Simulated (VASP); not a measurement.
Computed with r2SCAN+rVV10, VASP's PBE PAW potentials (set 64) (plane waves; VASP 6.6.1).

The input files of a VASP run:

### INCAR
```
# general
SYSTEM  =MnSb
PREC    =Accurate
ENCUT   =520
LREAL   =.False.
LASPH   =.True.

# electronic loop
EDIFF   =1E-7
NELM    =100
ALGO    =Normal
LMAXMIX =4
LMIXTAU =.True.

# smearing
ISMEAR  =-5

# functional
METAGGA =R2SCAN
LUSE_VDW=.True.
BPARAM  =11.95
CPARAM  =0.0093

# spin
ISPIN   =2
MAGMOM  =2*3.8 2*-0.2

# ions
ISIF    =2

# output
LWAVE   =.False.
LCHARG  =.False.
LORBIT  =11
NEDOS   =601

# other
LEFG    =.True.
```

File POSCAR:
```
MnSb
1
    2.0646853543    -3.5761400168    -0.0000000000
    2.0646853543     3.5761400168     0.0000000000
   -0.0000000000     0.0000000000     5.7154230959
Mn Sb
2 2
Direct
  0.0000000000   0.0000000000   0.5000000000
  0.0000000000   0.0000000000   1.0000000000
  0.3333330000   0.6666670000   0.2500000000
  0.6666670000   0.3333330000   0.7500000000
```

KPOINTS_OPT:
```
k-points along high-symmetry lines
6
Line-mode
Reciprocal
  0.000000   0.000000   0.000000 ! GAMMA
 -0.000000   0.500000   0.000000 ! M

 -0.000000   0.500000   0.000000 ! M
 -0.333333   0.666667   0.000000 ! K

 -0.333333   0.666667   0.000000 ! K
  0.000000   0.000000   0.000000 ! GAMMA

  0.000000   0.000000   0.000000 ! GAMMA
  0.000000   0.000000   0.500000 ! A

  0.000000   0.000000   0.500000 ! A
 -0.000000   0.500000   0.500000 ! L

 -0.000000   0.500000   0.500000 ! L
 -0.333333   0.666667   0.500000 ! H

 -0.333333   0.666667   0.500000 ! H
  0.000000   0.000000   0.500000 ! A

 -0.000000   0.500000   0.500000 ! L
 -0.000000   0.500000   0.000000 ! M

 -0.333333   0.666667   0.500000 ! H
 -0.333333   0.666667   0.000000 ! K
```

**KPOINTS**
```
Automatic mesh
0
Gamma
 10 10 6
```

POTCAR, in this order: Mn_pv Sb (PBE.64 set). Program: vasp_std.

The resulting files:

**OUTCAR**
```
 ion  position               nearest neighbor table
   1  0.000  0.000  0.500-   3 2.78   4 2.78   4 2.78   3 2.78   4 2.78   3 2.78   2 2.86   2 2.86
  LATTYP: Found a hexagonal cell.
 ALAT       =     4.1293707792
 C/A-ratio  =     1.3840905556
 Subroutine PRICEL returns:
 Original cell was already a primitive cell.
 Subroutine GETGRP returns: Found 24 space group operations
The static configuration has the point symmetry D_3d.
 The point group associated with its full space group is D_6h.
The dynamic configuration has the point symmetry D_3d.
The overall configuration has the point symmetry D_3d.
 Subroutine INISYM returns: Found 24 space group operations
 Subroutine IBZKPT returns following result:
 Found     56 irreducible k-points:

 Following reciprocal coordinates:
            Coordinates               Weight
  0.000000  0.000000  0.000000      1.000000
  0.100000 -0.000000  0.000000      6.000000
  0.200000 -0.000000  0.000000      6.000000
  0.300000 -0.000000  0.000000      6.000000
  0.400000 -0.000000  0.000000      6.000000
  0.500000  0.000000  0.000000      3.000000
  0.100000  0.100000  0.000000      6.000000
  0.200000  0.100000  0.000000     12.000000
  0.300000  0.100000  0.000000     12.000000
  0.400000  0.100000  0.000000     12.000000
  0.200000  0.200000  0.000000      6.000000
  0.300000  0.200000  0.000000     12.000000
  0.400000  0.200000  0.000000      6.000000
  0.300000  0.300000  0.000000      6.000000
  0.000000  0.000000  0.166667      2.000000
  0.100000 -0.000000  0.166667     12.000000
  0.200000 -0.000000  0.166667     12.000000
  0.300000 -0.000000  0.166667     12.000000
  0.400000 -0.000000  0.166667     12.000000
  0.500000  0.000000  0.166667      6.000000
  0.100000  0.100000  0.166667     12.000000
  0.200000  0.100000  0.166667     24.000000
...
```

OSZICAR:
```
       N       E                     dE             d eps       ncg     rms          rms(c)
DAV:   1     0.267055776839E+03    0.26706E+03   -0.19649E+04  6552   0.142E+03
DAV:   2    -0.698042059279E+02   -0.33686E+03   -0.32553E+03  5962   0.394E+02
DAV:   3    -0.876249679197E+02   -0.17821E+02   -0.17327E+02  6942   0.989E+01
DAV:   4    -0.880308500758E+02   -0.40588E+00   -0.40330E+00  6494   0.143E+01
DAV:   5    -0.880387869293E+02   -0.79369E-02   -0.79240E-02  6740   0.236E+00    0.149E+01
DAV:   6    -0.845088175989E+02    0.35300E+01   -0.31661E+01  6230   0.631E+01    0.182E+01
DAV:   7    -0.811793347118E+02    0.33295E+01   -0.63027E+00  6052   0.308E+01    0.625E+00
DAV:   8    -0.808911888574E+02    0.28815E+00   -0.85706E-01  6142   0.656E+00    0.392E+00
DAV:   9    -0.807571086283E+02    0.13408E+00   -0.37232E-01  6292   0.489E+00    0.198E+00
DAV:  10    -0.809530411467E+02   -0.19593E+00   -0.11572E-01  6032   0.292E+00    0.845E-01
DAV:  11    -0.809976646438E+02   -0.44623E-01   -0.25379E-02  6366   0.112E+00    0.297E-01
DAV:  12    -0.810060847688E+02   -0.84201E-02   -0.64011E-03  6096   0.550E-01    0.122E-01
DAV:  13    -0.810068872427E+02   -0.80247E-03   -0.71181E-04  6310   0.165E-01    0.733E-02
DAV:  14    -0.810069109395E+02   -0.23697E-04   -0.11893E-04  6090   0.850E-02    0.391E-02
DAV:  15    -0.810069193973E+02   -0.84578E-05   -0.68445E-05  5954   0.597E-02    0.254E-02
DAV:  16    -0.810069396034E+02   -0.20206E-04   -0.42242E-06  6544   0.194E-02    0.163E-02
DAV:  17    -0.810069551205E+02   -0.15517E-04   -0.60065E-06  6018   0.191E-02    0.264E-03
DAV:  18    -0.810069636712E+02   -0.85507E-05   -0.12118E-06  6156   0.808E-03    0.150E-03
DAV:  19    -0.810069625494E+02    0.11218E-05   -0.57327E-08  3230   0.190E-03    0.613E-04
DAV:  20    -0.810069627140E+02   -0.16456E-06   -0.13356E-08  3014   0.846E-04    0.188E-04
DAV:  21    -0.810069630012E+02   -0.28720E-06   -0.65298E-09  2996   0.564E-04    0.820E-05
DAV:  22    -0.810069630363E+02   -0.35082E-07   -0.91687E-10  2978   0.241E-04
   1 F= -.81006963E+02 E0= -.81006963E+02  d E =0.000000E+00  mag=     7.3490
       N       E                     dE             ncg
```

### OUTCAR
```
------------------------ aborting loop because EDIFF is reached ----------------------------------------
  FORCE on cell =-STRESS in cart. coord.  units (eV):
  Direction    XX          YY          ZZ          XY          YZ          ZX
  --------------------------------------------------------------------------------------
  Total        0.3202814      0.3202815      0.4160558     -0.0000000     -0.0000000     -0.0000000
  in kB        6.0798880      6.0798883      7.8979679     -0.0000000     -0.0000000     -0.0000000
  external PRESSURE =       6.6859147 kB  Pullay stress =       0.0000000 kB
  volume of cell :       84.40
      direct lattice vectors                 reciprocal lattice vectors
     2.064685354 -3.576140017  0.000000000     0.242167650 -0.139815555  0.000000000
     2.064685354  3.576140017  0.000000000     0.242167650  0.139815555  0.000000000
     0.000000000  0.000000000  5.715423096     0.000000000  0.000000000  0.174965175
 POSITION                                       TOTAL-FORCE (eV/Angst)
 -----------------------------------------------------------------------------------
      0.00000      0.00000      2.85771         0.000000      0.000000     -0.000000
      0.00000      0.00000      0.00000        -0.000000      0.000000     -0.000000
      2.06469      1.19205      1.42886         0.000000     -0.000000     -0.000000
      2.06469     -1.19205      4.28657        -0.000000      0.000000      0.000000
 -----------------------------------------------------------------------------------
    total drift:                               -0.000000     -0.000000      0.000000
  FREE ENERGIE OF THE ION-ELECTRON SYSTEM (eV)
  ---------------------------------------------------
  free  energy   TOTEN  =       -81.0069630363 eV

  energy  without entropy=      -81.0069630363  energy(sigma->0) =      -81.00696304

 total charge

# of ion       s       p       d       tot
------------------------------------------
    1        0.298   6.232   4.980  11.510
    2        0.298   6.232   4.980  11.510
    3        1.125   1.319   0.041   2.485
    4        1.125   1.319   0.041   2.485
--------------------------------------------------
tot          2.846  15.102  10.042  27.990

 magnetization (x)

# of ion       s       p       d       tot
------------------------------------------
    1        0.042   0.035   3.716   3.793
    2        0.042   0.035   3.716   3.793
    3        0.013  -0.195   0.005  -0.178
    4        0.013  -0.195   0.005  -0.178
--------------------------------------------------
tot          0.109  -0.321   7.442   7.230

 Electric field gradients after diagonalization (V/A^2)
 (convention: |V_zz| > |V_xx| > |V_yy|)
----------------------------------------------------------------------
 ion       V_xx      V_yy      V_zz     asymmetry (V_yy - V_xx)/ V_zz
----------------------------------------------------------------------
   1      15.592    15.584   -31.176       0.000
   2      15.592    15.584   -31.176       0.000
   3     -23.437   -23.437    46.875       0.000
   4     -23.437   -23.437    46.875       0.000
```
(Selected blocks of OUTCAR.)

For a metal the tetrahedron method with Blöchl corrections gives inexact stress and forces.

The compound is MnSb in the NiAs type structure. It was relaxed first.
